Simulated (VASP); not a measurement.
All values below come from HSE06 screened hybrid, VASP's PBE PAW potentials (set 64) (plane waves; VASP).

A VASP calculation is set up with these files.

File KPOINTS:
```
Automatic
0
G
  1 1 1
```

**POSCAR**
```
K atom
12.0
  1.0000000000   0.0000000000   0.0000000000
  0.0000000000   1.0416666667   0.0000000000
  0.0000000000   0.0000000000   1.0833333333
K
1
Cartesian
  0.0000000000   0.0000000000   0.0000000000
```

**INCAR**
```
# general
SYSTEM   = K atom
PREC     = Normal
ENCUT    = 520   # plane-wave cut-off (eV)
LREAL    = .False.   # projection in real space or not
LASPH    = .True.
ISYM     = 0

# electronic loop
EDIFF    = 1E-6
NELM     = 200   # most electronic steps
ALGO     = All   # all-band CG

# smearing
ISMEAR   = 0   # Gaussian
SIGMA    = 0.01   # width (eV)

# functional
GGA      = PE   # PBE
LHFCALC  = .True.
AEXX     = 0.25
HFSCREEN = 0.2
PRECFOCK = Fast

# spin
ISPIN    = 2
MAGMOM   = 1
NUPDOWN  = 1

# output
LWAVE    = .False.
LCHARG   = .False.
LORBIT   = 10
```

POTCAR, in this order: K_sv (PBE.64 set). Program: vasp_gam. Read from the step before: WAVECAR.

Output

### OSZICAR
```
       N       E                     dE             d eps       ncg     rms           ort
SDA:   1    -0.280590044461E+00   -0.28059E+00    0.00000E+00     9   0.229E-01   0.000E+00
CGA:   2    -0.285842221090E+00   -0.52522E-02   -0.52494E-02     9   0.780E-02   0.121E-03
CGA:   3    -0.286977838882E+00   -0.11356E-02   -0.11395E-02     9   0.204E-02   0.654E-04
CGA:   4    -0.287434710533E+00   -0.45687E-03   -0.45650E-03     9   0.175E-02   0.103E-04
CGA:   5    -0.287998843215E+00   -0.56413E-03   -0.56128E-03     9   0.106E-02   0.234E-04
CGA:   6    -0.288193829316E+00   -0.19499E-03   -0.19534E-03     9   0.533E-03   0.954E-05
CGA:   7    -0.288319354531E+00   -0.12553E-03   -0.12514E-03     9   0.236E-03   0.154E-04
CGA:   8    -0.288388082546E+00   -0.68728E-04   -0.68467E-04     9   0.211E-03   0.389E-05
CGA:   9    -0.288452974816E+00   -0.64892E-04   -0.64556E-04     9   0.161E-03   0.388E-05
CGA:  10    -0.288489244883E+00   -0.36270E-04   -0.36286E-04     9   0.918E-04   0.338E-05
CGA:  11    -0.288510832403E+00   -0.21588E-04   -0.21579E-04     9   0.494E-04   0.182E-05
CGA:  12    -0.288521719712E+00   -0.10887E-04   -0.10898E-04     9   0.272E-04   0.954E-06
CGA:  13    -0.288527985032E+00   -0.62653E-05   -0.62653E-05     9   0.140E-04   0.134E-06
CGA:  14    -0.288530992848E+00   -0.30078E-05   -0.30022E-05     9   0.747E-05  -0.524E-06
CGA:  15    -0.288532495157E+00   -0.15023E-05   -0.14978E-05     9   0.445E-05  -0.298E-06
CGA:  16    -0.288533323778E+00   -0.82862E-06   -0.82662E-06     9   0.215E-05  -0.775E-07
   1 F= -.28853332E+00 E0= -.28853332E+00  d E =-.190143E-14  mag=     1.0000
```

OUTCAR:
```
------------------------ aborting loop because EDIFF is reached ----------------------------------------
  volume of cell :     1950.00
      direct lattice vectors                 reciprocal lattice vectors
    12.000000000  0.000000000  0.000000000     0.083333333  0.000000000  0.000000000
     0.000000000 12.500000000  0.000000000     0.000000000  0.080000000  0.000000000
     0.000000000  0.000000000 13.000000000     0.000000000  0.000000000  0.076923077
 POSITION                                       TOTAL-FORCE (eV/Angst)
 -----------------------------------------------------------------------------------
      0.00000      0.00000      0.00000        -0.000000     -0.000000      0.000000
 -----------------------------------------------------------------------------------
    total drift:                               -0.000000     -0.000000      0.000000
  FREE ENERGIE OF THE ION-ELECTRON SYSTEM (eV)
  ---------------------------------------------------
  free  energy   TOTEN  =        -0.2885333238 eV

  energy  without entropy=       -0.2885333238  energy(sigma->0) =       -0.28853332

  exchange ACFDT corr.  =        -0.00000000  see jH, gK, PRB 81, 115126

 total charge

# of ion       s       p       d       tot
------------------------------------------
    1        1.988   5.587   0.000   7.575

 magnetization (x)

# of ion       s       p       d       tot
------------------------------------------
    1        0.041  -0.007   0.000   0.034
```
(Selected blocks of OUTCAR.)

The one unpaired electron sits in 4s, as in potassium's ground state.

The cell is a free atom in a box.
